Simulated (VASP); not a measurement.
Method: PBEsol GGA, VASP's PBE PAW potentials (set 64) (plane waves; VASP).

VASP input:

INCAR:
```
LASPH = .TRUE.
PREC = Accurate
SYSTEM = Ho
ICHARG = 11
EDIFF = 1E-7   ! SCF stop (eV)
LWAVE = .FALSE.
NELM = 100   ! most electronic steps
LCHARG = .FALSE.
LMAXMIX = 6
GGA = PS
LORBIT = 11   ! lm-projected
ALGO = Normal   ! blocked Davidson
ENCUT = 400   ! plane-wave cut-off (eV)
SIGMA = 0.05   ! width (eV)
ISMEAR = 0   ! Gaussian
LREAL = .FALSE.   ! projection in real space or not
```

File POSCAR:
```
Ho
1
   -1.9499228880     1.9499228880     1.9499228880
    1.9499228880    -1.9499228880     1.9499228880
    1.9499228880     1.9499228880    -1.9499228880
Ho
1
Direct
  0.0000000000   0.0000000000   0.0000000000
```

File KPOINTS:
```
k-points along high-symmetry lines
15
Line-mode
Reciprocal
  0.000000   0.000000   0.000000 ! GAMMA
  0.500000  -0.500000   0.500000 ! H

  0.500000  -0.500000   0.500000 ! H
  0.000000   0.000000   0.500000 ! N

  0.000000   0.000000   0.500000 ! N
  0.000000   0.000000   0.000000 ! GAMMA

  0.000000   0.000000   0.000000 ! GAMMA
  0.250000   0.250000   0.250000 ! P

  0.250000   0.250000   0.250000 ! P
  0.500000  -0.500000   0.500000 ! H

  0.250000   0.250000   0.250000 ! P
  0.000000   0.000000   0.500000 ! N
```

POTCAR, in this order: Ho_3 (PBE.64 set). Program: vasp_std. Read from the step before: CHGCAR.

Output

OUTCAR:
```
 ion  position               nearest neighbor table
   1  0.000  0.000  0.000-
  LATTYP: Found a body centered cubic cell.
 ALAT       =     3.8998457760
 Subroutine PRICEL returns:
 Original cell was already a primitive cell.
 Subroutine GETGRP returns: Found 48 space group operations
The static configuration has the point symmetry O_h .
The dynamic configuration has the point symmetry O_h .
 Subroutine INISYM returns: Found 48 space group operations
   k-points           NKPTS =     90   k-points in BZ     NKDIM =     90   number of bands    NBANDS=      8
   number of dos      NEDOS =    301   number of ions     NIONS =      1
   total plane-waves  NPLWV =  13824
   dimension x,y,z NGX =    24 NGY =   24 NGZ =   24
   dimension x,y,z NGXF=    48 NGYF=   48 NGZF=   48
   ions per type =               1
   PREC   = accura    normal or accurate (medium, high low for compatibility)
   ISTART =      0    job   : 0-new  1-cont  2-samecut
   ICHARG =     11    charge: 1-file 2-atom 10-const
   ISPIN  =      1    spin polarized calculation?
   LNONCOLLINEAR =      F non collinear calculations
   LSORBIT =      F    spin-orbit coupling
   INIWAV =      1    electr: 0-lowe 1-rand  2-diag
   ENCUT  =  400.0 eV  29.40 Ry    5.42 a.u.   5.51  5.51  5.51*2*pi/ulx,y,z
   NELM   =    100;   NELMIN=  2; NELMDL= -5     # of ELM steps
...
```

### OSZICAR
```
       N       E                     dE             d eps       ncg     rms          rms(c)
DAV:   1     0.310692849249E+01    0.31069E+01   -0.41641E+03  1832   0.790E+02
DAV:   2    -0.523540437284E+01   -0.83423E+01   -0.77885E+01  2120   0.885E+01
DAV:   3    -0.542358533249E+01   -0.18818E+00   -0.17564E+00  1960   0.100E+01
DAV:   4    -0.542560967485E+01   -0.20243E-02   -0.19967E-02  2304   0.152E+00
DAV:   5    -0.542561576168E+01   -0.60868E-05   -0.60868E-05  1992   0.618E-02
DAV:   6    -0.542561577732E+01   -0.15641E-07   -0.15494E-07  2256   0.502E-03
   1 F= -.54256158E+01 E0= -.54227966E+01  d E =-.563829E-02
```

OUTCAR:
```
 val. band max:        3.1086958229   @ k =   0.2321   0.2321   0.2321

 cond. band min:       3.1171556913   @ k =   0.1071   0.1071   0.3929



 k-point     1 :       0.0000    0.0000    0.0000
  band No.  band energies     occupation
      1     -20.3815      2.00000
      2     -20.3815      2.00000
      3     -20.3815      2.00000
      4      -2.3090      2.00000
      5       5.0860      0.00000
      6       5.0860      0.00000
      7       5.0860      0.00000
      8       7.4283      0.00000

 k-point     2 :       0.0357   -0.0357    0.0357
  band No.  band energies     occupation
      1     -20.3956      2.00000
      2     -20.3877      2.00000
      3     -20.3877      2.00000
      4      -2.2289      2.00000
      5       5.0642      0.00000
      6       5.0642      0.00000
      7       5.1254      0.00000
      8       7.2594      0.00000

 k-point     3 :       0.0714   -0.0714    0.0714
  band No.  band energies     occupation
      1     -20.4357      2.00000
      2     -20.4059      2.00000
      3     -20.4059      2.00000
      4      -1.9931      2.00000
      5       5.0094      0.00000
      6       5.0094      0.00000
      7       5.2429      0.00000
      8       6.8094      0.00000

 k-point     4 :       0.1071   -0.1071    0.1071
  band No.  band energies     occupation
      1     -20.4964      2.00000
      2     -20.4355      2.00000
      3     -20.4355      2.00000
      4      -1.6143      2.00000
      5       4.9489      0.00000
      6       4.9489      0.00000
      7       5.4371      0.00000
      8       6.1940      0.00000

 k-point     5 :       0.1429   -0.1429    0.1429
  band No.  band energies     occupation
      1     -20.5697      2.00000
      2     -20.4751      2.00000
      3     -20.4751      2.00000
      4      -1.1134      2.00000
      5       4.9152      0.00000
      6       4.9152      0.00000
      7       5.5096      0.00000
      8       5.7050      0.00000
...
```

The 4f electrons are frozen in the core of the lanthanide potential, so 4f levels and their magnetism are missing. The bands are those of a metal: band 5 crosses the Fermi level, and the "val. band max" and "cond. band min" lines only give the highest filled and lowest empty levels among the sampled k-points, not the edges of a gap. The density is held fixed in this step, so its total energy and stress have no physical meaning.

The structure was generated: Ho was put into the bcc type (Im-3m), which need not be its known phase. It was relaxed first.
